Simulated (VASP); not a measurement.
# SiF₂: screened Coulomb integrals of an active space by constrained RPA: how much room the molecule needs

SiF₂, molecule in box, 3 atoms in the cell. PBE, constrained RPA for the effective Coulomb interaction; PAW potentials F_GW, Si_GW (PBE set).

| Room added around the molecule (Å) | Empty bands asked for | Screened Coulomb integral, mean over all pairs of target states (eV) | Bare Coulomb integral, mean over all pairs (eV) | Screened exchange between different states, mean (eV) | Bare exchange between different states, mean (eV) | Time (s) |
|---|---|---|---|---|---|---|
| 5 | 75 | 8.22 | 10.35 | 1.12 | 1.59 | 11 |
| 7 | 172 | 8.26 | 9.91 | 1.09 | 1.61 | 28 |
| 9 | 330 | 8.24 | 9.73 | 1.09 | 1.62 | 83 |
| 11 | 562 | 8.21 | 9.66 | 1.09 | 1.63 | 242 |

## Input of the first row

INCAR.step1:
```
ENCUT = 490 ; PREC = Accurate
ISMEAR = -1 ; SIGMA = 0.02
LASPH = T ; EDIFF = 1E-7
GGA = PE ; ALGO = Normal
NELM = 150 ; LWAVE = T
LCHARG = F
```

INCAR.step2, as INCAR.step1 but for:
```
- NELM = 150
+ NELM = 40
+ NELMIN = 12
+ NBANDS = 84
+ LOPTICS = T
```

INCAR.step3:
```
ENCUT = 490 ; PREC = Accurate
ISMEAR = -1 ; SIGMA = 0.02
LASPH = T ; GGA = PE
ALGO = CRPA ; NBANDS = 88
ENCUTGW = 80 ; PRECFOCK = Fast
LOCALIZED_BASIS = BLOCH ; LWAVE = F
LCHARG = F ; NCRPA_BANDS = 9 10
NTARGET_STATES = 9 10
```

KPOINTS:
```
k-points
0
Gamma
  1 1 1
```

POSCAR:
```
SiF2
1.0
    6.0200000000      0.0000000000      0.0000000000
    0.0000000000      7.4500000000      0.0000000000
    0.0000000000      0.0000000000      5.5600000000
F Si
2 1
Direct
    0.5414368700      0.6642416200      0.5503147500
    0.5850083100      0.3357583800      0.5271672700
    0.4149916900      0.4906577200      0.4496852500
```

Commands (each step's output is kept before the next begins):
```
cat potpaw_PBE.64/F_GW/POTCAR potpaw_PBE.64/Si_GW/POTCAR > POTCAR
cp INCAR.step1 INCAR
mpirun -np 8 vasp_std > vasp.out
cp INCAR.step2 INCAR
mpirun -np 8 vasp_std > vasp.out
cp INCAR.step3 INCAR
mpirun -np 8 vasp_std > vasp.out
```

VASP 6.6.1 took 11 s on 8 cores (Intel Xeon Platinum 8375C @ 2.90GHz (Ice Lake)), a shared host.
